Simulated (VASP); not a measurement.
These are r2SCAN meta-GGA, VASP's PBE PAW potentials (set 64) (plane waves; VASP) values and carry that method's errors.

VASP input:

KPOINTS:
```
Automatic mesh
0
Gamma
4 4 1
0 0 0
```

INCAR:
```
ALGO  =  Normal
DIPOL  =  0.5 0.5 0.5
EDIFF  =  1E-6
ENCUT  =  450
IDIPOL  =  3
ISMEAR  =  0
LASPH  =  .TRUE.
LCHARG  =  .FALSE.
LDIPOL  =  .TRUE.
LMIXTAU  =  .TRUE.
LORBIT  =  11
LREAL  =  Auto
LVHAR  =  .TRUE.
LWAVE  =  .FALSE.
METAGGA  =  R2SCAN
NELM  =  100
NELMIN  =  4
PREC  =  Normal
SIGMA  =  0.05
SYSTEM  =  AlN(110) slab
```

File POSCAR:
```
AlN(110) slab
1
    4.9741788104     0.0000000000     0.0000000000
    0.0000000000     5.3794933092     0.0000000000
    0.0000000000     0.0000000000    24.2975489185
Al N
12 12
Direct
  0.0159323650   0.8899889709   0.6530630884
  0.5159323650   0.6100110291   0.6530630884
  0.9962907744   0.4174933785   0.5990488540
  0.4962907744   0.0825066215   0.5990488540
  0.9999422031   0.9182638524   0.5319095916
  0.4999422031   0.5817361476   0.5319095916
  0.9999422031   0.4182638524   0.4680904084
  0.4999422031   0.0817361476   0.4680904084
  0.9962907744   0.9174933785   0.4009511460
  0.4962907744   0.5825066215   0.4009511460
  0.0159323650   0.3899889709   0.3469369116
  0.5159323650   0.1100110291   0.3469369116
  0.3712506082   0.9162361843   0.6602795553
  0.8712506082   0.5837638157   0.6602795553
  0.3792359693   0.4153945836   0.5972550734
  0.8792359693   0.0846054164   0.5972550734
  0.3833480800   0.9178199077   0.5326313440
  0.8833480800   0.5821800923   0.5326313440
  0.3833480800   0.4178199077   0.4673686560
  0.8833480800   0.0821800923   0.4673686560
  0.3792359693   0.9153945836   0.4027449266
  0.8792359693   0.5846054164   0.4027449266
  0.3712506082   0.4162361843   0.3397204447
  0.8712506082   0.0837638157   0.3397204447
```

POTCAR, in this order: Al N (PBE.64 set). Program: vasp_std. Read from the step before: WAVECAR.

Output

**OUTCAR**
```
 ion  position               nearest neighbor table
   1  0.016  0.890  0.653-  13 1.78  14 1.81  16 1.84   3 2.86   2 2.91   2 2.91   4 2.92   5 2.95
                             4 3.08   3 3.13
   2  0.516  0.610  0.653-  14 1.78  13 1.81  15 1.84   4 2.86   1 2.91   1 2.91   3 2.92   6 2.95
                             3 3.08   4 3.13
   3  0.996  0.417  0.599-  14 1.84  16 1.88  15 1.91  18 1.92   1 2.86   2 2.92   4 3.07   4 3.07
                             2 3.08   6 3.09   6 3.12   1 3.13   5 3.14   5 3.15   7 3.18
   4  0.496  0.083  0.599-  13 1.84  15 1.88  16 1.91  17 1.92   2 2.86   1 2.92   3 3.07   3 3.07
                             1 3.08   5 3.09   5 3.12   2 3.13   6 3.14   6 3.15   8 3.18
   5  1.000  0.918  0.532-  20 1.89  18 1.90  17 1.91  16 1.92   1 2.95   8 3.06   8 3.06   6 3.08
                             6 3.08   4 3.09   7 3.10   7 3.10   4 3.12   3 3.14   3 3.15   9 3.18
   6  0.500  0.582  0.532-  19 1.89  17 1.90  18 1.91  15 1.92   2 2.95   7 3.06   7 3.06   5 3.08
                             5 3.08   3 3.09   8 3.10   8 3.10   3 3.12   4 3.14   4 3.15  10 3.18
   7  1.000  0.418  0.468-  18 1.89  20 1.90  19 1.91  22 1.92  11 2.95   6 3.06   6 3.06   8 3.08
                             8 3.08  10 3.09   5 3.10   5 3.10  10 3.12   9 3.14   9 3.15   3 3.18
   8  0.500  0.082  0.468-  17 1.89  19 1.90  20 1.91  21 1.92  12 2.95   5 3.06   5 3.06   7 3.08
                             7 3.08   9 3.09   6 3.10   6 3.10   9 3.12  10 3.14  10 3.15   4 3.18
   9  0.996  0.917  0.401-  24 1.84  22 1.88  21 1.91  20 1.92  11 2.86  12 2.92  10 3.07  10 3.07
                            12 3.08   8 3.09   8 3.12  11 3.13   7 3.14   7 3.15   5 3.18
  10  0.496  0.583  0.401-  23 1.84  21 1.88  22 1.91  19 1.92  12 2.86  11 2.92   9 3.07   9 3.07
                            11 3.08   7 3.09   7 3.12  12 3.13   8 3.14   8 3.15   6 3.18
  11  0.016  0.390  0.347-  23 1.78  24 1.81  22 1.84   9 2.86  12 2.91  12 2.91  10 2.92   7 2.95
                            10 3.08   9 3.13
  12  0.516  0.110  0.347-  24 1.78  23 1.81  21 1.84  10 2.86  11 2.91  11 2.91   9 2.92   8 2.95
                             9 3.08  10 3.13
...
```

### OSZICAR
```
       N       E                     dE             d eps       ncg     rms          rms(c)
DAV:   1    -0.222155351294E+03   -0.22216E+03   -0.62963E-07   767   0.499E-03    0.669E-05
DAV:   2    -0.222155351174E+03    0.12011E-06   -0.11638E-07   722   0.211E-03    0.558E-05
DAV:   3    -0.222155349543E+03    0.16306E-05   -0.51629E-08   724   0.156E-03    0.451E-05
DAV:   4    -0.222155352905E+03   -0.33620E-05   -0.11477E-07   676   0.217E-03    0.231E-05
DAV:   5    -0.222155344645E+03    0.82606E-05   -0.86444E-08   666   0.189E-03    0.161E-05
DAV:   6    -0.222155346556E+03   -0.19115E-05   -0.48569E-08   676   0.148E-03    0.166E-05
DAV:   7    -0.222155345791E+03    0.76561E-06   -0.39713E-08   663   0.130E-03
   1 F= -.22215535E+03 E0= -.22215535E+03  d E =-.585224E-15
```

**OUTCAR**
```
------------------------ aborting loop because EDIFF is reached ----------------------------------------
  FORCE on cell =-STRESS in cart. coord.  units (eV):
  Direction    XX          YY          ZZ          XY          YZ          ZX
  --------------------------------------------------------------------------------------
  Total       -0.2539569     -0.9741920     -4.9836242      0.0000000      0.0000000      0.0000000
  in kB       -0.6258142     -2.4006559    -12.2809126      0.0000000      0.0000000      0.0000000
  external PRESSURE =      -5.1024609 kB  Pullay stress =       0.0000000 kB
  volume of cell :      650.17
      direct lattice vectors                 reciprocal lattice vectors
     4.974178810  0.000000000  0.000000000     0.201038209  0.000000000  0.000000000
     0.000000000  5.379493309  0.000000000     0.000000000  0.185891113  0.000000000
     0.000000000  0.000000000 24.297548918     0.000000000  0.000000000  0.041156415
 POSITION                                       TOTAL-FORCE (eV/Angst)
 -----------------------------------------------------------------------------------
      0.07925      4.78769     15.86783        -0.047726     -0.322265      0.085945
      2.56634      3.28155     15.86783        -0.047726      0.322265      0.085945
      4.95573      2.24590     14.55542         0.108460     -0.207987     -0.186924
      2.46864      0.44384     14.55542         0.108460      0.207987     -0.186924
      4.97389      4.93979     12.92410        -0.010123     -0.063318     -0.115414
      2.48680      3.12945     12.92410        -0.010123      0.063318     -0.115414
      4.97389      2.25005     11.37345        -0.010123     -0.063318      0.115414
      2.48680      0.43970     11.37345        -0.010123      0.063318      0.115414
      4.95573      4.93565      9.74213         0.108460     -0.207987      0.186924
      2.46864      3.13359      9.74213         0.108460      0.207987      0.186924
      0.07925      2.09794      8.42972        -0.047726     -0.322265     -0.085945
      2.56634      0.59180      8.42972        -0.047726      0.322265     -0.085945
      1.84667      4.92889     16.04317         0.105555     -0.210488      0.018772
      4.33376      3.14035     16.04317         0.105555      0.210488      0.018772
      1.88639      2.23461     14.51183        -0.115498     -0.042033     -0.198495
      4.37348      0.45513     14.51183        -0.115498      0.042033     -0.198495
      1.90684      4.93741     12.94164        -0.040669     -0.004910     -0.058086
      4.39393      3.13183     12.94164        -0.040669      0.004910     -0.058086
      1.90684      2.24766     11.35591        -0.040669     -0.004910      0.058086
      4.39393      0.44209     11.35591        -0.040669      0.004910      0.058086
      1.88639      4.92436      9.78571        -0.115498     -0.042033      0.198495
      4.37348      3.14488      9.78571        -0.115498      0.042033      0.198495
      1.84667      2.23914      8.25437         0.105555     -0.210488     -0.018772
      4.33376      0.45061      8.25437         0.105555      0.210488     -0.018772
 -----------------------------------------------------------------------------------
    total drift:                                0.111436      0.000000      0.000003
  FREE ENERGIE OF THE ION-ELECTRON SYSTEM (eV)
  ---------------------------------------------------
  free  energy   TOTEN  =      -222.1553457908 eV

  energy  without entropy=     -222.1553457908  energy(sigma->0) =     -222.15534579

 total charge

# of ion       s       p       d       tot
------------------------------------------
    1        0.400   0.453   0.000   0.853
    2        0.400   0.453   0.000   0.853
    3        0.367   0.450   0.000   0.817
    4        0.367   0.450   0.000   0.817
    5        0.365   0.441   0.000   0.805
    6        0.365   0.441   0.000   0.805
    7        0.365   0.441   0.000   0.805
    8        0.365   0.441   0.000   0.805
    9        0.367   0.450   0.000   0.817
   10        0.367   0.450   0.000   0.817
   11        0.400   0.453   0.000   0.853
   12        0.400   0.453   0.000   0.853
   13        1.249   2.587   0.000   3.836
   14        1.249   2.587   0.000   3.836
   15        1.239   2.645   0.000   3.884
   16        1.239   2.645   0.000   3.884
   17        1.235   2.632   0.000   3.867
   18        1.235   2.632   0.000   3.867
   19        1.235   2.632   0.000   3.867
   20        1.235   2.632   0.000   3.867
   21        1.239   2.645   0.000   3.884
   22        1.239   2.645   0.000   3.884
   23        1.249   2.587   0.000   3.836
   24        1.249   2.587   0.000   3.836
--------------------------------------------------
tot         19.418  36.833   0.000  56.251
```
(Selected blocks of OUTCAR.)

This is a single-point run: its electronic loop converged, but the atoms were held fixed and aren't relaxed at this level, with forces of up to 0.34 eV/Å left.  At this cut-off the stress carries a Pulay error, which pulls relaxed volumes low.

The cell is a thin slab with vacuum, built from AlN (wurtzite): (110) face.
